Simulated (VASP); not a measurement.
Input:

```yaml
crystal:
  lattice:
    - [3.99977, 0.00000, 0.00000]
    - [0.00000, 3.99977, 0.00000]
    - [0.00000, 0.00000, 18.04380]
  atoms:
    - { symbol: K, position: [0.00000, 0.00000, 0.44417] }
    - { symbol: K, position: [0.00000, 0.00000, 0.66748] }
    - { symbol: Nb, position: [0.50000, 0.50000, 0.33252] }
    - { symbol: Nb, position: [0.50000, 0.50000, 0.55582] }
    - { symbol: O, position: [0.00000, 0.50000, 0.33252] }
    - { symbol: O, position: [0.50000, 0.00000, 0.33252] }
    - { symbol: O, position: [0.50000, 0.50000, 0.44417] }
    - { symbol: O, position: [0.00000, 0.50000, 0.55582] }
    - { symbol: O, position: [0.50000, 0.00000, 0.55582] }
    - { symbol: O, position: [0.50000, 0.50000, 0.66748] }
```

Level of theory: revPBE GGA, VASP's PBE PAW potentials (set 64) (plane waves; VASP). Settings: 400 eV cut-off, 4×4×1 Γ-centred mesh, Gaussian smearing of 0.10 eV, potentials K_sv Nb_sv O.

The cell holds a wide vacuum, so values per volume refer to the whole cell.

Question: Estimate the energy per atom (σ→0), largest force, band gap (on the k-mesh) with the smallest direct gap where there is one.

Answer: 
```yaml
band gap (on the k-mesh): none (metal, semimetal or under 0.01 eV)
energy per atom (σ→0): -7.209 eV/atom
largest_force: 5.661 eV/Å
```

Only differences to runs with the same potentials and settings are physical.

The cell is a sheet with vacuum, built from a database entry that may be metastable or hypothetical.
